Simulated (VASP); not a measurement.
Calculation: PBE GGA, VASP's PBE PAW potentials (set 64) (plane waves; VASP).

The input files of a VASP run:

### POSCAR
```
C215Si
1
   10.7198327384     0.0000000000     0.0000000000
    0.0000000000    10.7198327384     0.0000000000
    0.0000000000     0.0000000000    10.7198327384
C Si
215 1
Direct
  0.6666402149   0.0001172072   0.0000167596
  0.7500721361   0.0832042984   0.0831234566
  0.8331704571   0.1666473869   0.0000182509
  0.9165872845   0.2497188545   0.0829210569
  0.8331686630   0.0000950152   0.1665725928
  0.9165942935   0.0829876334   0.2496626124
  0.3331404194   0.9996016967   0.9995062404
  0.4165662603   0.0821247589   0.0820141415
  0.4999003226   0.1664445055   0.9997296161
  0.5834989559   0.2497884318   0.0828168869
  0.6668460587   0.3333990875   0.9997212427
  0.7511568801   0.4167130546   0.0819892545
  0.8336848548   0.5001684998   0.9994798878
  0.9167973811   0.5834045887   0.0829265151
  0.4999025442   0.9998485707   0.1663118598
  0.5835121503   0.0829130016   0.2496736566
  0.6665495876   0.1667292147   0.1666315745
  0.7503721221   0.2497625567   0.2496662629
  0.8334353877   0.3333688427   0.1663020311
  0.9166884917   0.4165588750   0.2496155265
  0.6668717283   0.9998278856   0.3332760312
  0.7512026998   0.0820846732   0.4166215853
  0.8334566468   0.1663970086   0.3332860645
  0.9167130329   0.2496880952   0.4165012624
  0.8337190475   0.9995734811   0.5001218491
  0.9168391652   0.0829946606   0.5833919632
  0.9997640582   0.0000078824   0.9999666236
  0.0831878433   0.0830448793   0.0829918229
  0.1662147437   0.1664427799   0.9995906276
  0.2495392083   0.2494183870   0.0821992272
  0.3330224017   0.3332395798   0.9996387846
  0.4166767668   0.4165730228   0.0826094243
  0.5000218162   0.5002488999   0.9996294594
  0.5838359126   0.5837264320   0.0821752824
  0.6668277800   0.6670775929   0.9995630995
  0.7502123594   0.7500954006   0.0829617156
  0.8332737681   0.8335151695   0.9999499047
  0.9167060063   0.9165629241   0.0830951004
  0.1661962547   0.9996623786   0.1663843983
  0.2495392495   0.0822785187   0.2493532307
  0.3330743603   0.1645068532   0.1644270593
  0.4156041495   0.2467395129   0.2466579328
  0.4999030901   0.3333462148   0.1657291113
  0.5865265166   0.4176457268   0.2466188692
  0.6687539671   0.5001892257   0.1643862680
  0.7509847814   0.5837303608   0.2493024098
  0.8336015732   0.6670818818   0.1663430695
  0.9168010765   0.7501328113   0.2496621990
  0.3330377004   0.9997432882   0.3331570916
  0.4167249787   0.0826996442   0.4164833464
  0.4999404546   0.1658225864   0.3332465204
  0.5865681160   0.2467227297   0.4175241572
  0.6674632945   0.3333424775   0.3332193053
  0.7505956926   0.4165669126   0.4164518477
  0.8335316375   0.5002626818   0.3331194747
  0.9167156340   0.5834297029   0.4164873322
  0.5000913587   0.9997464336   0.5001657581
  0.5839225631   0.0822824249   0.5836328393
  0.6688187437   0.1644978585   0.5000814262
  0.7510387841   0.2494121635   0.5836249668
  0.8335552620   0.3332215943   0.5001514347
  0.9167335620   0.4165735652   0.5833385704
  0.6668998951   0.9996747186   0.6670136802
  0.7502756221   0.0830587569   0.7500441210
  0.8336484699   0.1664336378   0.6670223677
  0.9168356790   0.2497336948   0.7500692269
  0.8333128669   0.0000184371   0.8334764194
  0.9167291971   0.0831484950   0.9165262319
  0.9993400065   0.3333661180   0.9994599805
  0.0821943461   0.4163845878   0.0819749194
  0.1662060791   0.5001250617   0.9997146816
  0.2498864152   0.5833655954   0.0828250373
  0.3331485374   0.6670603813   0.9997159907
  0.4168789764   0.7510711813   0.0819716768
  0.4999118883   0.8339400310   0.9994636818
  0.5835543621   0.9166990598   0.0829168292
  0.9994046754   0.1664176551   0.1663618593
  0.0823781468   0.2493711827   0.2493199299
  0.1641515701   0.3333295313   0.1643242533
  0.2467620881   0.4153598601   0.2465328767
  0.3331200448   0.5001077588   0.1657044428
  0.4178844155   0.5864804410   0.2465168218
  0.4999076207   0.6690957161   0.1643067176
  0.5838698801   0.7508805124   0.2492895316
  0.6668324454   0.8338655520   0.1663394879
  0.7502670543   0.9166787452   0.2496516145
  0.9993393161   0.9995426984   0.3333450578
  0.0822080895   0.0820493908   0.4163608660
  0.1641578971   0.1643892922   0.3332800010
  0.2467882714   0.2465926207   0.4152897481
  0.3229785570   0.3233752253   0.3232999352
  0.5098853285   0.5102635432   0.3232640581
  0.5866813255   0.5864867557   0.4152305000
  0.6688747890   0.6691137458   0.3332262272
  0.7512213940   0.7510799908   0.4163108753
  0.8337280808   0.8339445593   0.3333147112
  0.9167363550   0.9165455642   0.4165119054
  0.1662316247   0.9998082664   0.5000973216
  0.2499473096   0.0829041230   0.5833150202
  0.3331757885   0.1657798444   0.5000238199
  0.4179470470   0.2466119440   0.5863416960
  0.5099335800   0.3233813942   0.5101164823
  0.5866982675   0.4153755343   0.5863227869
  0.6675159128   0.5001330495   0.4999868523
  0.7503941517   0.5833775975   0.5832660971
  0.8334803267   0.6670877613   0.5000521469
  0.9166415028   0.7501164856   0.5833667461
  0.3332055009   0.9998228921   0.6670069578
  0.4169449959   0.0820828534   0.7509781407
  0.4999839522   0.1644189645   0.6689678783
  0.5839171319   0.2494111559   0.7507394635
  0.6689004863   0.3333476234   0.6689569957
  0.7512302184   0.4164011199   0.7509553511
  0.8334828786   0.5001373771   0.6669707348
  0.9166342782   0.5834025905   0.7500420635
  0.4999491175   0.9995715038   0.8338493836
  0.5835689389   0.0830376387   0.9166000118
  0.6668586608   0.1664597538   0.8337629045
  0.7502627198   0.2497463009   0.9165938438
  0.8337300824   0.3333865050   0.8338496624
  0.9167286012   0.4165407730   0.9164633093
  0.9998656026   0.6668772900   0.0000224320
  0.0833326922   0.7499477712   0.0831321533
  0.1664186250   0.8334213877   0.0000395099
  0.2498759854   0.9164786534   0.0829532764
  0.9995828878   0.5001193552   0.1663067313
  0.0830189558   0.5833733763   0.2496734442
  0.1664886921   0.6667715166   0.1666268319
  0.2498929516   0.7502384818   0.2496877326
  0.3331407331   0.8336806620   0.1663248159
  0.4167106936   0.9165843749   0.2496211445
  0.9994954699   0.3332112066   0.3331474747
  0.0828312820   0.4165368745   0.4164667287
  0.1655421906   0.5001157902   0.3332370818
  0.2469466878   0.5863168134   0.4175316288
  0.3331294776   0.6677013306   0.3332306522
  0.4167362473   0.7504312130   0.4164503350
  0.5000478435   0.8337702457   0.3331297750
  0.5835880438   0.9165745218   0.4164816620
  0.9996115476   0.1663808798   0.5000932371
  0.0830592881   0.2497430308   0.5833193346
  0.1655687513   0.3333051786   0.5000349491
  0.2469833938   0.4176183247   0.5861777364
  0.3230710628   0.5101909801   0.5100606356
  0.4156722301   0.5863080656   0.5861514867
  0.4999776816   0.6677086179   0.4999844683
  0.5835511882   0.7502396680   0.5832701656
  0.6669010785   0.8336821011   0.5000451402
  0.7503014244   0.9164682939   0.5833622453
  0.9999107680   0.0000861513   0.6668732399
  0.0833906625   0.0831931204   0.7499091552
  0.1665561313   0.1667027990   0.6667116516
  0.2499562242   0.2497736099   0.7501311132
  0.3331836478   0.3333288060   0.6675570065
  0.4167574154   0.4165654296   0.7502631426
  0.4999888018   0.5001292103   0.6675361123
  0.5835387146   0.5833771955   0.7501022457
  0.6666003290   0.6667768488   0.6666634242
  0.7501145197   0.7499503253   0.7498712504
  0.8332248933   0.8334251791   0.6668465953
  0.9167642357   0.9165647688   0.7499815437
  0.1664524751   0.0001032559   0.8333791853
  0.2499130470   0.0830387300   0.9164004264
  0.3331952438   0.1664334785   0.8335748286
  0.4167334256   0.2497530499   0.9164593158
  0.5000698387   0.3332557687   0.8336081017
  0.5835636853   0.4165915319   0.9164469839
  0.6668783102   0.5001492985   0.8335465204
  0.7502606405   0.5834165073   0.9163676156
  0.8332054890   0.6668924359   0.8333420153
  0.9167294764   0.7499959624   0.9165199221
  0.9998625082   0.8334112424   0.1665931864
  0.0831465705   0.9164641105   0.2496913568
  0.9996000616   0.6670800056   0.3332874760
  0.0822851495   0.7510027157   0.4166382172
  0.1662163839   0.8336727584   0.3333120526
  0.2498719744   0.9165661492   0.4165236681
  0.9995347283   0.5002469984   0.5001550179
  0.0824820929   0.5837035871   0.5836194410
  0.1642595291   0.6690325143   0.5001695663
  0.2496150094   0.7508081824   0.5836221282
  0.3330668013   0.8337539048   0.5001739135
  0.4167575450   0.9165736624   0.5833550145
  0.9996282133   0.3333661474   0.6669945263
  0.0823116468   0.4166936837   0.7508919828
  0.1642793629   0.5002408355   0.6689092162
  0.2496227265   0.5836867800   0.7506770755
  0.3330759748   0.6690175002   0.6688999511
  0.4166316108   0.7509814567   0.7508847137
  0.4999648102   0.8336753915   0.6669827887
  0.5836062064   0.9164739076   0.7500580847
  0.9998984451   0.1666425664   0.8333566504
  0.0831766936   0.2497339949   0.9163820109
  0.1662414520   0.3333699736   0.8335589579
  0.2498691903   0.4165785850   0.9164538324
  0.3330635166   0.5002478718   0.8336020917
  0.4167073023   0.5834196096   0.9164495581
  0.4999361619   0.6670611290   0.8335493564
  0.5835648531   0.7501287504   0.9163712852
  0.6666725430   0.8334169465   0.8333402826
  0.7501599276   0.9165819684   0.9165152645
  0.9993919375   0.8339102530   0.5001501317
  0.0832039567   0.9166535088   0.5833899364
  0.9994607533   0.6670805713   0.6670270709
  0.0832436663   0.7500720836   0.7500336802
  0.1662479232   0.8338413772   0.6670414521
  0.2499327800   0.9166644697   0.7500698187
  0.9993870496   0.5001721724   0.8338198318
  0.0831810248   0.5834022108   0.9165758655
  0.1662375364   0.6670704639   0.8337565815
  0.2499009726   0.7501141796   0.9165837348
  0.3331572621   0.8339043439   0.8338306056
  0.4167746634   0.9165655888   0.9164702494
  0.9997972945   0.8335246753   0.8335054209
  0.0833225875   0.9165767311   0.9165389970
  0.4167249059   0.4165674406   0.4164169440
```

KPOINTS:
```
Automatic mesh
0
Gamma
1 1 1
0 0 0
```

### INCAR
```
! general
SYSTEM    =C215Si
PREC      =Normal
ENCUT     =400
LREAL     =Auto
LASPH     =.TRUE.
ISYM      =0
NELECT    =863.0

! electronic loop
EDIFF     =1E-6
NELM      =100
NELMIN    =4
ALGO      =Fast

! smearing
ISMEAR    =0
SIGMA     =0.05

! functional
GGA       =PE

! spin
ISPIN     =2
MAGMOM    =216*0.0046
NUPDOWN   =1

! output
LWAVE     =.FALSE.
LCHARG    =.FALSE.
LORBIT    =11

! other
LHYPERFINE=.TRUE.
```

POTCAR, in this order: C Si (PBE.64 set). Program: vasp_gam. Read from the step before: WAVECAR.

Output

OUTCAR:
```
 ion  position               nearest neighbor table
   1  0.667  0.000  0.000-  76 1.54 117 1.54   2 1.54 201 1.55
   2  0.750  0.083  0.083-   1 1.54   3 1.55   5 1.55  17 1.55
   3  0.833  0.167  0.000-   4 1.54 119 1.54   2 1.55  68 1.55
   4  0.917  0.250  0.083-   3 1.54  77 1.54  69 1.55  19 1.55
   5  0.833  0.000  0.167-  86 1.54   6 1.54   2 1.55  38 1.55
   6  0.917  0.083  0.250-   5 1.54  77 1.54  87 1.55  23 1.55
   7  0.333  1.000  1.000-   8 1.54 213 1.55 163 1.55 125 1.55
   8  0.417  0.082  0.082-  41 1.54   7 1.54  15 1.55   9 1.55
   9  0.500  0.166  1.000- 165 1.55   8 1.55  10 1.55 117 1.55
  10  0.583  0.250  0.083-  17 1.55   9 1.55  11 1.55  43 1.55
  11  0.667  0.333  1.000- 167 1.55  12 1.55  10 1.55 119 1.55
  12  0.751  0.417  0.082-  45 1.54  13 1.54  11 1.55  19 1.55
  13  0.834  0.500  0.999-  12 1.54 121 1.55 169 1.55  14 1.55
  14  0.917  0.583  0.083- 122 1.54 126 1.54  13 1.55  47 1.55
  15  0.500  1.000  0.166- 131 1.55   8 1.55  16 1.55  76 1.55
  16  0.584  0.083  0.250-  17 1.55  15 1.55  21 1.55  51 1.55
  17  0.667  0.167  0.167-  18 1.55  16 1.55  10 1.55   2 1.55
  18  0.750  0.250  0.250-  17 1.55  19 1.55  53 1.55  23 1.55
  19  0.833  0.333  0.166-  20 1.55  12 1.55  18 1.55   4 1.55
  20  0.917  0.417  0.250- 132 1.55  19 1.55 126 1.55  55 1.55
  21  0.667  1.000  0.333- 139 1.55  22 1.55  16 1.55  86 1.55
  22  0.751  0.082  0.417-  59 1.54  25 1.54  23 1.55  21 1.55
  23  0.833  0.166  0.333-  24 1.55  22 1.55  18 1.55   6 1.55
  24  0.917  0.250  0.417- 132 1.55  23 1.55 140 1.55  61 1.55
...
```

File OSZICAR:
```
       N       E                     dE             d eps       ncg     rms          rms(c)
DAV:   1    -0.196522553547E+04   -0.19652E+04   -0.39856E-07  1656   0.870E-04    0.348E-04
RMM:   2    -0.196522553548E+04   -0.43729E-08   -0.75076E-08  1089   0.432E-04    0.223E-04
RMM:   3    -0.196522553548E+04    0.12587E-08   -0.12151E-09   567   0.217E-04    0.821E-05
RMM:   4    -0.196522553548E+04    0.59663E-09   -0.25549E-09   532   0.227E-04
   1 F= -.19652255E+04 E0= -.19652178E+04  d E =-.153912E-01  mag=     1.0000
```

**OUTCAR**
```
------------------------ aborting loop because EDIFF is reached ----------------------------------------
  FORCE on cell =-STRESS in cart. coord.  units (eV):
  Direction    XX          YY          ZZ          XY          YZ          ZX
  --------------------------------------------------------------------------------------
  Total      -19.0410658    -19.0599953    -19.0875413      0.8443356     -0.8646456      0.8644496
  in kB      -24.7649702    -24.7895900    -24.8254166      1.0981500     -1.1245654      1.1243104
  external PRESSURE =     -24.7933256 kB  Pullay stress =       0.0000000 kB
  volume of cell :     1231.87
      direct lattice vectors                 reciprocal lattice vectors
    10.719832738  0.000000000  0.000000000     0.093285038  0.000000000  0.000000000
     0.000000000 10.719832738  0.000000000     0.000000000  0.093285038  0.000000000
     0.000000000  0.000000000 10.719832738     0.000000000  0.000000000  0.093285038
 POSITION                                       TOTAL-FORCE (eV/Angst)
 -----------------------------------------------------------------------------------
      7.14627      0.00126      0.00018        -0.000382     -0.001731      0.000801
      8.04065      0.89194      0.89107         0.002486      0.000733      0.000168
      8.93145      1.78643      0.00020         0.002506      0.002769      0.001179
      9.82566      2.67694      0.88890         0.000546      0.000086     -0.001986
      8.93143      0.00102      1.78563         0.000168      0.000685      0.001569
      9.82574      0.88961      2.67634        -0.000546     -0.000094     -0.000173
      3.57121     10.71556     10.71454        -0.002249     -0.001339      0.000355
      4.46552      0.88036      0.87918         0.006294     -0.000042      0.001099
      5.35885      1.78426     10.71693         0.001656      0.000280      0.001016
      6.25501      2.67769      0.88778        -0.000182     -0.002149      0.000876
      7.14848      3.57398     10.71684        -0.000406     -0.002468      0.000044
      8.05228      4.46709      0.87891         0.002718     -0.002729      0.002370
      8.93696      5.36172     10.71426        -0.000125     -0.001391      0.002186
      9.82791      6.25400      0.88896         0.002554      0.002411     -0.002376
      5.35887     10.71821      1.78284         0.000658     -0.001472      0.003233
      6.25515      0.88881      2.67646        -0.000355      0.001550      0.000555
      7.14530      1.78731      1.78626         0.003098     -0.001647     -0.002934
      8.04386      2.67741      2.67638        -0.000150      0.000248      0.001470
      8.93429      3.57366      1.78273        -0.001201     -0.000350      0.003393
      9.82675      4.46544      2.67584         0.002357      0.002027      0.002472
      7.14875     10.71799      3.57266        -0.001563      0.000558      0.001591
      8.05277      0.87993      4.46611        -0.001196      0.001681     -0.001530
      8.93452      1.78375      3.57277        -0.000593      0.003394     -0.000442
      9.82701      2.67661      4.46482         0.000158      0.003312     -0.000710
      8.93733     10.71526      5.36122        -0.001228      0.002194     -0.003386
      9.82836      0.88969      6.25386         0.000820     -0.000015     -0.005940
     10.71730      0.00008     10.71947         0.004303      0.002241     -0.001467
      0.89176      0.89023      0.88966         0.002878      0.002990      0.000562
      1.78179      1.78424     10.71544        -0.000273     -0.000540      0.002423
      2.67502      2.67372      0.88116         0.004922      0.002641     -0.001084
      3.56994      3.57227     10.71596         0.001825      0.001335      0.003825
      4.46671      4.46559      0.88556         0.005171     -0.001164      0.001508
      5.36015      5.36258     10.71586         0.001778     -0.000444      0.003642
      6.25862      6.25745      0.88091        -0.000021     -0.001666     -0.001424
      7.14828      7.15096     10.71515         0.000680     -0.000982      0.004232
      8.04215      8.04090      0.88934         0.002068     -0.002914      0.003013
      8.93256      8.93514     10.71930        -0.002944     -0.000876      0.001487
      9.82694      9.82540      0.89077         0.001411      0.002236     -0.000244
      1.78160     10.71621      1.78361         0.001568      0.003356     -0.001773
      2.67502      0.88201      2.67302         0.005210     -0.001034      0.001429
      3.57050      1.76349      1.76263         0.003505      0.000130     -0.001979
      4.45521      2.64501      2.64413         0.001390      0.002258      0.001353
      5.35888      3.57342      1.77659         0.000125      0.001743     -0.002579
      6.28747      4.47709      2.64371        -0.001942      0.002484      0.004087
      7.16893      5.36194      1.76219         0.000725     -0.001944      0.001732
      8.05043      6.25749      2.67248         0.002049     -0.001300      0.004907
      8.93607      7.15101      1.78317        -0.001832     -0.000991      0.002122
      9.82795      8.04130      2.67634         0.002285      0.002232     -0.001604
      3.57011     10.71708      3.57139        -0.000113      0.003879     -0.000719
      4.46722      0.88653      4.46463         0.003144      0.002110      0.000713
      5.35928      1.77759      3.57235        -0.003782     -0.002320      0.000530
      6.28791      2.64483      4.47579        -0.000849      0.005201      0.006846
      7.15509      3.57338      3.57206         0.002183      0.001938      0.003865
      8.04626      4.46553      4.46429        -0.004704      0.000629      0.002208
      8.93532      5.36273      3.57099        -0.001989     -0.005444      0.002548
      9.82704      6.25427      4.46467         0.000157     -0.000951      0.000435
      5.36090     10.71711      5.36169        -0.003381      0.002827     -0.001820
      6.25955      0.88205      6.25645        -0.006461      0.001023     -0.003544
      7.16963      1.76339      5.36079        -0.002759      0.000097     -0.002886
      8.05101      2.67366      6.25636        -0.003412      0.001236     -0.001735
      8.93557      3.57208      5.36154        -0.002376      0.002711     -0.000167
      9.82723      4.46560      6.25329        -0.001349     -0.000783     -0.002648
      7.14906     10.71635      7.15028        -0.005439      0.001558     -0.001995
      8.04283      0.89038      8.04035        -0.005531      0.001510     -0.005724
      8.93657      1.78414      7.15037        -0.004031      0.003078     -0.003313
      9.82833      2.67710      8.04062         0.001194     -0.001938      0.001132
      8.93297      0.00020      8.93473        -0.006415      0.000599     -0.005871
      9.82718      0.89134      9.82501         0.000172      0.001968     -0.002842
     10.71276      3.57363     10.71404         0.001429      0.001393      0.004069
      0.88111      4.46357      0.87876         0.000635      0.003101     -0.001311
      1.78170      5.36126     10.71677         0.001883     -0.001034      0.001340
      2.67874      6.25358      0.88787         0.005113     -0.000177      0.000046
      3.57130      7.15078     10.71679         0.000375     -0.000890      0.001238
      4.46887      8.05136      0.87872        -0.004283      0.000516     -0.000983
      5.35897      8.93970     10.71408         0.002377     -0.000662      0.001714
      6.25561      9.82686      0.88885        -0.000132     -0.000887     -0.001499
     10.71345      1.78397      1.78337         0.004465      0.003866      0.001424
      0.88308      2.67322      2.67267         0.001843      0.004146      0.001512
      1.75968      3.57324      1.76153         0.001735      0.001879      0.000512
      2.64525      4.45259      2.64279         0.007111     -0.003138      0.003254
      3.57099      5.36107      1.77632         0.002704      0.002782     -0.001743
      4.47965      6.28697      2.64262         0.002632     -0.006506      0.003037
      5.35893      7.17259      1.76134         0.004104      0.000692      0.001056
      6.25899      8.04931      2.67234         0.000202     -0.000263      0.002608
      7.14833      8.93890      1.78313        -0.000297     -0.003059      0.003708
      8.04274      9.82664      2.67622         0.003700      0.002116     -0.001320
     10.71275     10.71493      3.57340         0.001543      0.002334     -0.005862
      0.88126      0.87956      4.46332         0.001156     -0.000491      0.000086
      1.75975      1.76223      3.57271         0.003146      0.001191     -0.000411
      2.64553      2.64343      4.45184         0.005312      0.007078     -0.003395
      3.46228      3.46653      3.46572        -0.003302     -0.004274     -0.005551
      5.46589      5.46994      3.46534         0.010985      0.013184     -0.007156
      6.28913      6.28704      4.45120        -0.005398     -0.006293      0.003127
      7.17023      7.17279      3.57213        -0.000277     -0.002113      0.002713
      8.05297      8.05145      4.46278         0.002028     -0.000538      0.002449
      8.93743      8.93975      3.57308        -0.002097     -0.001159     -0.002870
...
```
(Selected blocks of OUTCAR.)

At this cut-off the stress carries a Pulay error, which pulls relaxed volumes low. The cell is charged, with a uniform compensating background.  The supercell is sampled at Γ alone, which is coarse: total energies, pressure and levels can be off, energies of defects by several tenths of an eV.

The cell is a supercell with a defect, built from C (diamond): Si_C, charge +1. Silicon has as many valence electrons as the carbon it replaces, and the missing electron leaves a hole spread over the cell in diamond's valence band (moments of about 0.004 μB on carbon sites), not one bound at the defect.
